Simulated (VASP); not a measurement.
# CeBS2 (R-3m) in VASP: further runs, part 3 of 3

VASP 6.6.1. The steps go on from the part before.

## (5) Single point, LDA

INCAR

```
ALGO = Fast
EDIFF = 1E-7
ENCUT = 520
ISIF = 2
ISMEAR = -1
LASPH = True
LCHARG = False
LREAL = False
LWAVE = False
NBANDS = 22
NELM = 100
PREC = Accurate
SIGMA = 0.1
```

KPOINTS

```
k-points
0
Gamma
  6 6 6
```

POSCAR

```
CeBS2
1.0
    3.8209214700      0.0000000000      0.0000000000
   -1.9104602300      3.3090167600      0.0000000000
    0.0000000000     -2.2060074500      6.4976678700
Ce B S
1 1 2
Direct
    0.5000000000      0.0000000000      0.5000000000
    0.0000000000      0.0000000000      0.0000000000
    0.2414600000      0.4829200000      0.7243800000
    0.7585400000      0.5170800000      0.2756200000
```

Potentials or basis: VASP PAW LDA potentials, release 64 (Ce, B, S).

On the command line:

```console
$ cat potpaw_LDA.64/Ce/POTCAR potpaw_LDA.64/B/POTCAR potpaw_LDA.64/S/POTCAR > POTCAR
$ mpirun -np 1 vasp_std > vasp.out
```

OUTCAR:

```text
EDIFF = 1E-7
   ENCUT = 520
   ISIF = 2
   ISMEAR = -1
   LASPH = True
   LREAL = False
   NELM = 100
   PREC = Accurate

 ion  position               nearest neighbor table
   1  0.500  0.000  0.500-   4 2.64   3 2.64   4 2.64   3 2.64   3 2.64   4 2.64
   2  0.000  0.000  0.000-
   3  0.241  0.483  0.724-   1 2.64   1 2.64   1 2.64
   4  0.759  0.517  0.276-   1 2.64   1 2.64   1 2.64

  LATTYP: Found a trigonal (rhomboedric) cell.
 ALAT       =     6.8619353406
 COS(alpha) =     0.8449708834

  Lattice vectors:

 A1 = (   0.0000000000,  -2.2060074500,   6.4976678700)
 A2 = (   1.9104612400,   1.1030093100,   6.4976678700)
 A3 = (  -1.9104602300,   1.1030093100,   6.4976678700)

Analysis of symmetry for initial positions (statically):
=====================================================================
 Subroutine PRICEL returns:
 Original cell was already a primitive cell.

 Routine SETGRP: Setting up the symmetry group for a
 trigonal (rhombohedral) supercell.

 Subroutine GETGRP returns: Found 12 space group operations
 (whereof 12 operations were pure point group operations)
 out of a pool of 12 trial point group operations.

The static configuration has the point symmetry D_3d.

Analysis of symmetry for dynamics (positions and initial velocities):
=====================================================================
 Subroutine PRICEL returns:
 Original cell was already a primitive cell.

 Routine SETGRP: Setting up the symmetry group for a
 trigonal (rhombohedral) supercell.

 Subroutine GETGRP returns: Found 12 space group operations
 (whereof 12 operations were pure point group operations)
 out of a pool of 12 trial point group operations.

The dynamic configuration has the point symmetry D_3d.

 Subroutine INISYM returns: Found 12 space group operations
 (whereof 12 operations are pure point group operations),
 and found     1 'primitive' translations

----------------------------------------------------------------------------------------

                                     Primitive cell

  volume of cell :      82.1532

  direct lattice vectors                    reciprocal lattice vectors
     3.820921470  0.000000000  0.000000000     0.261716973  0.151102247  0.051300357
    -1.910460230  3.309016760  0.000000000     0.000000000  0.302204574  0.102600741
     0.000000000 -2.206007450  6.497667870     0.000000000  0.000000000  0.153901372

  length of vectors
     3.820921470  3.820922691  6.861935341     0.306527959  0.319146544  0.153901372

  position of ions in fractional coordinates (direct lattice)
     0.500000000  0.000000000  0.500000000
     0.000000000  0.000000000  0.000000000
     0.241460000  0.482920000  0.724380000
     0.758540000  0.517080000  0.275620000

  ion indices of the primitive-cell ions
   primitive index   ion index
                 1           1
                 2           2
                 3           3
                 4           4

----------------------------------------------------------------------------------------

 KPOINTS: k-points

Automatic generation of k-mesh.
 Grid dimensions read from file:
 generate k-points for:    6    6    6

 Generating k-lattice:

  Cartesian coordinates                     Fractional coordinates (reciprocal lattice)
     0.043619495  0.025183708  0.008550060     0.166666667 -0.000000000 -0.000000000
     0.000000000  0.050367429  0.017100124     0.000000000  0.166666667  0.000000000
     0.000000000  0.000000000  0.025650229     0.000000000  0.000000000  0.166666667

  Length of vectors
     0.051087993  0.053191091  0.025650229

  Shift w.r.t. Gamma in fractional coordinates (k-lattice)
     0.000000000  0.000000000  0.000000000

 Subroutine IBZKPT returns following result:
 ===========================================

 Found     32 irreducible k-points:

 Following reciprocal coordinates:
            Coordinates               Weight
  0.000000  0.000000  0.000000      1.000000
  0.166667  0.000000  0.000000      6.000000
  0.333333  0.000000  0.000000      6.000000
  0.500000  0.000000 -0.000000      3.000000
  0.000000  0.166667  0.000000      6.000000
  0.166667  0.166667  0.000000     12.000000
[... 16 lines left out ...]
  0.000000  0.333333  0.166667      6.000000
  0.166667  0.333333  0.166667     12.000000
 [... further k-points ...]
   k-points           NKPTS =     32   k-points in BZ     NKDIM =     32   number of bands    NBANDS=     22
   number of dos      NEDOS =    301   number of ions     NIONS =      4
   total plane-waves  NPLWV =  42336
   dimension x,y,z NGX =    28 NGY =   28 NGZ =   54
   dimension x,y,z NGXF=    56 NGYF=   56 NGZF=  108
   ions per type =               1   1   2
   NGX,Y,Z   is equivalent  to a cutoff of  12.18, 12.18, 13.08 a.u.
   NGXF,Y,Z  is equivalent  to a cutoff of  24.37, 24.37, 26.17 a.u.
 SYSTEM =  unknown system
   PREC   = accura    normal or accurate (medium, high low for compatibility)
   ISTART =      0    job   : 0-new  1-cont  2-samecut
   ICHARG =      2    charge: 1-file 2-atom 10-const
   ISPIN  =      1    spin polarized calculation?
   LNONCOLLINEAR =      F non collinear calculations
   LSORBIT =      F    spin-orbit coupling
   LASPH  =      T    aspherical Exc in radial PAW
   ENCUT  =  520.0 eV  38.22 Ry    6.18 a.u.   7.10  7.10 12.76*2*pi/ulx,y,z
   NELM   =    100;   NELMIN=  2; NELMDL= -5     # of ELM steps
   EDIFF  = 0.1E-06   stopping-criterion for ELM
   LREAL  =      F    real-space projection
   EDIFFG = 0.1E-05   stopping-criterion for IOM
   NSW    =      0    number of steps for IOM
   IBRION =     -1    ionic relax: 0-MD 1-quasi-New 2-CG
   NFREE  =      0    steps in history (QN), initial steepest desc. (CG)
   ISIF   =      2    stress and relaxation
   ISYM   =      2    0-nonsym 1-usesym 2-fastsym
   POTIM  = 0.5000    time-step for ionic-motion
   TEBEG  =    0.0;   TEEND  =   0.0 temperature during run
   PSTRESS=    0.0 pullay stress
   NELECT =      27.0000    total number of electrons
   NUPDOWN=      -1.0000    fix difference up-down
   EMIN   =  10.00;   EMAX   =-10.00  energy-range for DOS
   EFERMI =   0.00;   METHOD = LEGACY
   ISMEAR =    -1;   SIGMA  =   0.10  broadening in eV -4-tet -1-fermi 0-gaus
   EFERMI_NEDOS =   21; number of points for ismear=-14 and -15
   IALGO  =     68    algorithm
   IMIX   =      4    mixing-type and parameters
     AMIX     =   0.40;   BMIX     =  1.00
     AMIX_MAG =   1.60;   BMIX_MAG =  1.00
  volume/ion in A,a.u.               =      20.54       138.60
  Fermi-wavevector in a.u.,A,eV,Ry     =   1.129764  2.134945 17.366036  1.276368
  Thomas-Fermi vector in A             =   2.266459
   LORBIT       =      0    0 simple, 1 ext, 2 COOP (PROOUT), +10 PAW based schemes
   GGA     = CA    functional components
   LHFCALC =     F    Hartree Fock is set to
   AEXX    =    0.0000 exact exchange contribution
   IVDW    =     0    specifies the selected vdW correction
   LEPSILON=     F    determine dielectric tensor
   LRPA    =     F    only Hartree local field effects (RPA)
 non-spin polarized calculation
 RMM-DIIS sequential band-by-band and
  energy-cutoff  :      520.00
  volume of cell :       82.15
 maximum number of plane-waves:      2231
   NGX = 15   NGY = 15   NGZ = 25

 number of electron      26.9999999 magnetization

 Free energy of the ion-electron system (eV)
  ---------------------------------------------------
  ext. energy  EPLUGINS =         0.00000000
  ---------------------------------------------------
  free energy    TOTEN  =       -23.78553954 eV

  energy without entropy =      -23.56712094  energy(sigma->0) =      -23.67633024

 E-fermi :   6.0445     XC(G=0): -10.2330

 val. band max:        6.0415059212   @ k =   0.1667   0.1667   0.3333
 cond. band min:       6.0469327358   @ k =   0.1667   0.1667   0.1667
 fundamental gap:      0.0054268145
 Fermi energy:         6.0444941666

 k-point     1 :       0.0000    0.0000    0.0000
  band No.  band energies     occupation
      1     -28.3783      2.00000
      2     -12.1414      2.00000
      3     -11.0452      2.00000
      4     -11.0452      2.00000
      5      -7.7223      2.00000
      6      -5.8121      2.00000
[... 574 lines left out ...]
      6      -5.9792      2.00000
[... 14 lines left out ...]
     21       7.3425      0.00000
     22       7.8232      0.00000

 [... further k-points ...]

------------------------ aborting loop because EDIFF is reached ----------------------------------------

  FORCE on cell =-STRESS in cart. coord.  units (eV):
  Direction    XX          YY          ZZ          XY          YZ          ZX
  --------------------------------------------------------------------------------------
  -------------------------------------------------------------------------------------
  Total        3.7932406      3.7932445      0.4360893      0.0000006      0.0000002      0.0000000
  in kB       73.9769440     73.9770201      8.5047469      0.0000113      0.0000049      0.0000004
  external PRESSURE =      52.1529037 kB  Pullay stress =       0.0000000 kB

 VOLUME and BASIS-vectors are now :
 -----------------------------------------------------------------------------
  energy-cutoff  :      520.00
  volume of cell :       82.15
      direct lattice vectors                 reciprocal lattice vectors
     3.820921470  0.000000000  0.000000000     0.261716973  0.151102247  0.051300357
    -1.910460230  3.309016760  0.000000000     0.000000000  0.302204574  0.102600741
     0.000000000 -2.206007450  6.497667870     0.000000000  0.000000000  0.153901372

 POSITION                                       TOTAL-FORCE (eV/Angst)
 -----------------------------------------------------------------------------------
      1.91046     -1.10300      3.24883         0.000000      0.000000      0.000000
      0.00000      0.00000      0.00000        -0.000000      0.000000      0.000000
      0.00000      0.00000      4.70678         0.000000      0.000001      1.628825
      1.91046      1.10301      1.79089        -0.000000     -0.000001     -1.628825
 -----------------------------------------------------------------------------------
    total drift:                               -0.000000     -0.000000      0.000000

  FREE ENERGIE OF THE ION-ELECTRON SYSTEM (eV)
  ---------------------------------------------------
  free  energy   TOTEN  =       -23.7855395390 eV

  energy  without entropy=      -23.5671209355  energy(sigma->0) =      -23.67633024
```

OSZICAR:

```text
N       E                     dE             d eps       ncg     rms          rms(c)
DAV:   1     0.199495519620E+03    0.19950E+03   -0.11486E+04  1408   0.123E+03
DAV:   2     0.801617072149E+01   -0.19148E+03   -0.16822E+03  1792   0.242E+02
DAV:   3    -0.242162042085E+02   -0.32232E+02   -0.30731E+02  1754   0.104E+02
[... 40 lines left out ...]
RMM:  44    -0.237855387958E+02   -0.24952E-06   -0.24715E-06  1146   0.348E-03    0.197E-03
RMM:  45    -0.237855390030E+02   -0.20723E-06   -0.20531E-06  1110   0.316E-03    0.399E-04
RMM:  46    -0.237855391850E+02   -0.18197E-06   -0.18265E-06  1087   0.289E-03    0.214E-03
RMM:  47    -0.237855393158E+02   -0.13085E-06   -0.12836E-06  1039   0.259E-03    0.476E-04
RMM:  48    -0.237855394408E+02   -0.12492E-06   -0.12331E-06  1007   0.237E-03    0.201E-03
RMM:  49    -0.237855395390E+02   -0.98193E-07   -0.97379E-07   971   0.217E-03
   1 F= -.23785540E+02 E0= -.23676330E+02  d E =-.218419E+00
```

Run time: 94 s. Hardware: 1 thread of Intel Xeon 6975P-C (Granite Rapids), shared host; peak memory 0.22 GiB.

Results:

```yaml
Free_energy: -23.7855 eV
Pressure: 5.2 GPa
Largest_force: 1.629 eV/Å
Band_gap_on_the_k_mesh: none (metal or under the smearing width)
```

Forces in eV/Å, atoms in the order of the input:
```
Ce   0.000  0.000  0.000
B    0.000  0.000  0.000
S    0.000  0.000  1.629
S    0.000  0.000 -1.629
```

Levels at points of the mesh, in eV from the Fermi level:
```tsv
k point	band 9	band 10	band 11	band 12	band 13	band 14	band 15	band 16	band 17	band 18
(0.00, 0.00, 0.00)	-4.19	-3.32	-2.60	-2.60	-2.52	0.26	0.46	0.46	0.76	0.92
(0.50, 0.00, 0.00)	-4.89	-4.24	-2.62	-2.46	-1.41	0.31	0.33	0.50	0.55	0.58
(0.00, 0.50, 0.00)	-3.96	-3.71	-3.52	-3.07	-2.96	0.14	0.27	0.30	0.37	0.48
(0.00, 0.00, 0.50)	-4.20	-4.20	-2.54	-2.54	-1.14	0.24	0.49	0.49	0.76	0.92
```

Caveat: the run has no spin polarisation; without U or exact exchange the f levels are misplaced, which can close gaps and shift moments and volumes; forces of over 1 eV/Å show positions far from the minimum, so gaps and moduli don't describe the material at rest. Spin-orbit coupling is left out, which matters for the levels of Ce.

## (6) The runs side by side

| spin | smearing | further INCAR settings | gap on the mesh (eV) | pressure (GPa) | largest force (eV/Å) |
| --- | --- | --- | --- | --- | --- |
| off | fermi-dirac 0.1 eV | ALGO = Fast; EDIFF = 1e-07; NBANDS = 22 | none | 5.2 | 1.63 |
| collinear, twin_end start | fermi-dirac 0.1 eV | ALGO = Fast; EDIFF = 1e-06; NBANDS = 26 | none | 5.2 | 1.63 |
| off | tetrahedron | ALGO = Fast; EDIFF = 1e-07; NBANDS = 22 | none | 4.6 | 1.57 |

Alike in all rows: task single point; level LDA; potentials or basis VASP PAW LDA potentials, release 64 (Ce, B, S); cell as given; k mesh 6 × 6 × 6; cutoff (eV) 520.

Every run on the cell as given and a fine mesh finds a metal.

Caveats: without U or exact exchange the f levels are misplaced, which can close gaps and shift moments and volumes; forces of over 1 eV/Å show positions far from the minimum, so gaps and moduli don't describe the material at rest; the magnetic or orbital state may not be the lowest (some runs); spin-orbit coupling is left out, which moves the levels of the heavy elements (some runs).

Total energies depend on the potentials used, so only differences within one code and one set of settings carry meaning.
